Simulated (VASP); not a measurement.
Input:

```
CELL_PARAMETERS angstrom
      4.44662     0.00000     0.00000
      0.00000     6.28847     0.00000
      0.00000     0.00000    33.00049
ATOMIC_POSITIONS crystal
  Ba 0.00000 0.00000 0.26803
  Ba 0.50000 0.50000 0.32839
  Ba 0.00000 0.00000 0.39954
  Ba 0.50000 0.50000 0.46552
  Ba 0.00000 0.00000 0.53448
  Ba 0.50000 0.50000 0.60046
  Ba 0.00000 0.00000 0.67161
  Ba 0.50000 0.50000 0.73197
  F  0.50000 0.23259 0.26517
  F  0.00000 0.24869 0.33116
  F  0.00000 0.75131 0.33116
  F  0.50000 0.76741 0.26517
  F  0.50000 0.25069 0.39821
  F  0.00000 0.24982 0.46643
  F  0.00000 0.75018 0.46643
  F  0.50000 0.74931 0.39821
  F  0.50000 0.25018 0.53357
  F  0.00000 0.24931 0.60179
  F  0.00000 0.75069 0.60179
  F  0.50000 0.74982 0.53357
  F  0.50000 0.25131 0.66884
  F  0.00000 0.26741 0.73483
  F  0.00000 0.73259 0.73483
  F  0.50000 0.74869 0.66884
```

These are PBE GGA, VASP's PBE PAW potentials (set 64) (plane waves; VASP) values and carry that method's errors. Settings: PREC = Normal, LREAL = Auto, 450 eV cut-off, 5×3×1 Γ-centred mesh, Gaussian smearing of 0.050 eV, potentials Ba_sv F.

Unless said otherwise, spin-orbit coupling is left out, though it shifts the bands of the heavy elements here.

### Question
Predict the energy per atom (σ→0), band gap (on the k-mesh) with the smallest direct gap where there is one.

### Answer

| Quantity | Value |
|---|---|
| band gap (on the k-mesh) | 5.46 eV |
| smallest direct gap (on the k-mesh) | 5.46 eV |
| energy per atom (σ→0) | -545.3 kJ/mol-atom |

Total energies compare only between runs with the same potentials, cut-off and functional.

The cell is a thin slab with vacuum, built from BaF2 (fluorite): (110) face.
